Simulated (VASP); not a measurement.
Calculation: vdW-DF-cx, VASP's PBE PAW potentials (set 64) (plane waves; VASP).

VASP ran on this input.

File POSCAR:
```
ZrSe2
1
    1.8755562595    -3.2485589582     0.0000000000
    1.8755562595     3.2485589582    -0.0000000000
   -0.0000000000     0.0000000000     6.1595067171
Zr Se
1 2
Direct
  0.0000000000   1.0000000000   1.0000000000
  0.3333330000   0.6666670000   0.2558553769
  0.6666670000   0.3333330000   0.7441446231
```

### INCAR
```
ISMEAR = 0
ISIF = 3   ! ions, shape and volume
NSW = 60
ENCUT = 520   ! plane-wave cut-off (eV)
LREAL = .FALSE.
EDIFF = 1E-6   ! SCF stop (eV)
GGA = CX
AGGAC = 0.0
ALGO = Normal
LASPH = .TRUE.
LCHARG = .FALSE.
LWAVE = .FALSE.
SYSTEM = ZrSe2
NELM = 100   ! most electronic steps
SIGMA = 0.05   ! width (eV)
IBRION = 2
LUSE_VDW = .TRUE.
EDIFFG = -0.02   ! ionic stop
LMAXMIX = 4
PREC = Accurate
```

File KPOINTS:
```
Automatic mesh
0
G
  6 6 4
0 0 0
```

POTCAR, in this order: Zr_sv Se (PBE.64 set). Program: vasp_std.

The resulting files:

**OSZICAR**
```
       N       E                     dE             d eps       ncg     rms          rms(c)
DAV:   1     0.180688755284E+03    0.18069E+03   -0.11670E+04   768   0.135E+03
DAV:   2    -0.552731833017E+01   -0.18622E+03   -0.18379E+03   992   0.306E+02
DAV:   3    -0.155107788517E+02   -0.99835E+01   -0.99686E+01  1368   0.658E+01
DAV:   4    -0.158027231617E+02   -0.29194E+00   -0.29191E+00  1008   0.909E+00
DAV:   5    -0.158059111832E+02   -0.31880E-02   -0.31880E-02  1232   0.927E-01    0.142E+01
DAV:   6    -0.142975327239E+02    0.15084E+01   -0.72630E+00   920   0.143E+01    0.582E+00
DAV:   7    -0.142329293203E+02    0.64603E-01   -0.49525E-01   992   0.423E+00    0.265E+00
DAV:   8    -0.142320412254E+02    0.88809E-03   -0.91914E-02  1064   0.191E+00    0.525E-01
DAV:   9    -0.142331570131E+02   -0.11158E-02   -0.99492E-03   984   0.786E-01    0.212E-01
DAV:  10    -0.142334297537E+02   -0.27274E-03   -0.94915E-04  1128   0.259E-01    0.810E-02
DAV:  11    -0.142334123073E+02    0.17446E-04   -0.39944E-05   984   0.480E-02    0.237E-02
DAV:  12    -0.142334248880E+02   -0.12581E-04   -0.29811E-05   928   0.375E-02    0.744E-03
DAV:  13    -0.142334256095E+02   -0.72152E-06   -0.68112E-07   736   0.541E-03
   1 F= -.14233426E+02 E0= -.14233415E+02  d E =-.142334E+02
       N       E                     dE             d eps       ncg     rms          rms(c)
DAV:   1    -0.142538897332E+02   -0.20465E-01   -0.81157E-01   832   0.804E+00    0.146E+00
DAV:   2    -0.142373850012E+02    0.16505E-01   -0.58100E-02   832   0.224E+00    0.491E-01
DAV:   3    -0.142331136814E+02    0.42713E-02   -0.17261E-02  1096   0.882E-01    0.122E-01
DAV:   4    -0.142333750912E+02   -0.26141E-03   -0.12357E-03  1208   0.204E-01    0.993E-02
DAV:   5    -0.142335985498E+02   -0.22346E-03   -0.34843E-04  1336   0.972E-02    0.361E-02
DAV:   6    -0.142336438889E+02   -0.45339E-04   -0.13833E-04  1248   0.682E-02    0.109E-02
DAV:   7    -0.142336438393E+02    0.49685E-07   -0.46657E-06   952   0.179E-02
   2 F= -.14233644E+02 E0= -.14233631E+02  d E =-.218230E-03
       N       E                     dE             d eps       ncg     rms          rms(c)
DAV:   1    -0.142400166259E+02   -0.63727E-02   -0.19204E-01   816   0.390E+00    0.714E-01
DAV:   2    -0.142360520281E+02    0.39646E-02   -0.13025E-02   832   0.106E+00    0.238E-01
DAV:   3    -0.142350690660E+02    0.98296E-03   -0.43826E-03  1104   0.443E-01    0.663E-02
DAV:   4    -0.142351419135E+02   -0.72848E-04   -0.25248E-04  1056   0.941E-02    0.471E-02
DAV:   5    -0.142352096235E+02   -0.67710E-04   -0.17816E-04  1312   0.632E-02    0.155E-02
DAV:   6    -0.142352168344E+02   -0.72109E-05   -0.98251E-06  1432   0.201E-02    0.635E-03
DAV:   7    -0.142352171841E+02   -0.34972E-06   -0.80754E-07   520   0.806E-03
   3 F= -.14235217E+02 E0= -.14235205E+02  d E =-.179157E-02
       N       E                     dE             d eps       ncg     rms          rms(c)
DAV:   1    -0.142368633606E+02   -0.16465E-02   -0.60787E-02   784   0.193E+00    0.235E-01
DAV:   2    -0.142360947900E+02    0.76857E-03   -0.34707E-03   848   0.522E-01    0.933E-02
DAV:   3    -0.142358880222E+02    0.20677E-03   -0.80925E-04  1144   0.197E-01    0.475E-02
DAV:   4    -0.142358995090E+02   -0.11487E-04   -0.53840E-05  1000   0.425E-02    0.271E-02
DAV:   5    -0.142359094889E+02   -0.99799E-05   -0.51744E-05  1264   0.387E-02    0.143E-02
DAV:   6    -0.142359113948E+02   -0.19059E-05   -0.31685E-06   848   0.125E-02    0.423E-03
DAV:   7    -0.142359118599E+02   -0.46512E-06   -0.38138E-07   432   0.504E-03
   4 F= -.14235912E+02 E0= -.14235889E+02  d E =-.694676E-03
       N       E                     dE             d eps       ncg     rms          rms(c)
DAV:   1    -0.142455851201E+02   -0.96737E-02   -0.54997E-01   784   0.580E+00    0.708E-01
DAV:   2    -0.142386308389E+02    0.69543E-02   -0.30962E-02   832   0.156E+00    0.280E-01
DAV:   3    -0.142367725785E+02    0.18583E-02   -0.74163E-03  1128   0.594E-01    0.143E-01
DAV:   4    -0.142368724547E+02   -0.99876E-04   -0.46531E-04  1008   0.126E-01    0.826E-02
DAV:   5    -0.142369569760E+02   -0.84521E-04   -0.46801E-04  1248   0.116E-01    0.418E-02
DAV:   6    -0.142369688227E+02   -0.11847E-04   -0.29530E-05   968   0.374E-02    0.127E-02
DAV:   7    -0.142369715996E+02   -0.27769E-05   -0.39976E-06  1152   0.139E-02    0.429E-03
DAV:   8    -0.142369717827E+02   -0.18313E-06   -0.47413E-07   432   0.597E-03
   5 F= -.14236972E+02 E0= -.14236861E+02  d E =-.175460E-02
       N       E                     dE             d eps       ncg     rms          rms(c)
DAV:   1    -0.142408018048E+02   -0.38302E-02   -0.19193E-01   768   0.333E+00    0.327E-01
DAV:   2    -0.142382296386E+02    0.25722E-02   -0.15353E-02   856   0.876E-01    0.152E-01
DAV:   3    -0.142377829306E+02    0.44671E-03   -0.98937E-04  1096   0.203E-01    0.704E-02
DAV:   4    -0.142377038047E+02    0.79126E-04   -0.38881E-04  1224   0.122E-01    0.378E-02
DAV:   5    -0.142377156854E+02   -0.11881E-04   -0.34526E-05  1176   0.340E-02    0.147E-02
DAV:   6    -0.142377174725E+02   -0.17871E-05   -0.14153E-05   984   0.216E-02    0.303E-03
DAV:   7    -0.142377173667E+02    0.10574E-06   -0.14640E-06   504   0.802E-03
   6 F= -.14237717E+02 E0= -.14237607E+02  d E =-.745584E-03
       N       E                     dE             d eps       ncg     rms          rms(c)
DAV:   1    -0.142523615916E+02   -0.14644E-01   -0.88344E-01   768   0.717E+00    0.701E-01
DAV:   2    -0.142406756113E+02    0.11686E-01   -0.68778E-02   856   0.187E+00    0.325E-01
DAV:   3    -0.142386225936E+02    0.20530E-02   -0.46385E-03  1096   0.439E-01    0.148E-01
DAV:   4    -0.142382752311E+02    0.34736E-03   -0.17198E-03  1216   0.258E-01    0.820E-02
DAV:   5    -0.142383255092E+02   -0.50278E-04   -0.14292E-04  1192   0.717E-02    0.297E-02
DAV:   6    -0.142383320514E+02   -0.65421E-05   -0.60868E-05  1040   0.444E-02    0.695E-03
DAV:   7    -0.142383315565E+02    0.49490E-06   -0.73530E-06   968   0.163E-02
   7 F= -.14238332E+02 E0= -.14238144E+02  d E =-.135977E-02
       N       E                     dE             d eps       ncg     rms          rms(c)
DAV:   1    -0.142384316644E+02   -0.99613E-04   -0.14284E-01   768   0.249E+00    0.302E-01
DAV:   2    -0.142382502597E+02    0.18140E-03   -0.62354E-03   880   0.484E-01    0.123E-01
DAV:   3    -0.142381144772E+02    0.13578E-03   -0.34986E-04   968   0.152E-01    0.376E-02
DAV:   4    -0.142381046066E+02    0.98706E-05   -0.94078E-05  1208   0.622E-02    0.149E-02
DAV:   5    -0.142381053095E+02   -0.70291E-06   -0.43417E-06   896   0.154E-02
   8 F= -.14238105E+02 E0= -.14237871E+02  d E =0.226247E-03
       N       E                     dE             d eps       ncg     rms          rms(c)
DAV:   1    -0.142385508413E+02   -0.44623E-03   -0.64640E-02   768   0.168E+00    0.208E-01
DAV:   2    -0.142384716405E+02    0.79201E-04   -0.28133E-03   880   0.326E-01    0.833E-02
DAV:   3    -0.142384103383E+02    0.61302E-04   -0.15842E-04   976   0.103E-01    0.253E-02
DAV:   4    -0.142384068922E+02    0.34461E-05   -0.41841E-05  1208   0.418E-02    0.982E-03
DAV:   5    -0.142384080986E+02   -0.12063E-05   -0.19028E-06   728   0.103E-02    0.438E-03
DAV:   6    -0.142384088636E+02   -0.76508E-06   -0.59924E-07   400   0.621E-03
   9 F= -.14238409E+02 E0= -.14238205E+02  d E =-.773072E-04
```

### OUTCAR
```
------------------------ aborting loop because EDIFF is reached ----------------------------------------
  FORCE on cell =-STRESS in cart. coord.  units (eV):
  Direction    XX          YY          ZZ          XY          YZ          ZX
  --------------------------------------------------------------------------------------
  Total       -0.0428878     -0.0428878      0.0206195      0.0000000      0.0000000      0.0000000
  in kB       -0.9274434     -0.9274436      0.4458953      0.0000000      0.0000000      0.0000000
  external PRESSURE =      -0.4696639 kB  Pullay stress =       0.0000000 kB
  volume of cell :       74.09
      direct lattice vectors                 reciprocal lattice vectors
     1.876181418 -3.249641764  0.000000000     0.266498749 -0.153863114 -0.000000000
     1.876181418  3.249641764 -0.000000000     0.266498749  0.153863114  0.000000000
     0.000000000 -0.000000000  6.075977575    -0.000000000  0.000000000  0.164582569
  FREE ENERGIE OF THE ION-ELECTRON SYSTEM (eV)
  ---------------------------------------------------
  free  energy   TOTEN  =       -14.2384088636 eV

  energy  without entropy=      -14.2380018532  energy(sigma->0) =      -14.23820536

 reached required accuracy - stopping structural energy minimisation
```
(Selected blocks of OUTCAR.)

### CONTCAR
```
ZrSe2
   1.00000000000000
     1.8761814176002281   -3.2496417639845947    0.0000000000000000
     1.8761814176002281    3.2496417639845947   -0.0000000000000000
     0.0000000000000000   -0.0000000000000000    6.0759775748393272
  Zr              Se
     1     2
Direct
     0.0000000000000000    0.0000000000000000    0.0000000000000000
     0.3333330000000032    0.6666669999999968    0.2617032363942528
     0.6666669999999968    0.3333330000000032    0.7382967636057470
```

The compound is ZrSe2 in the 1T layered structure. This run relaxes it. Symmetry was kept, so distortions that lower it aren't found. The start is the result of an earlier pass.
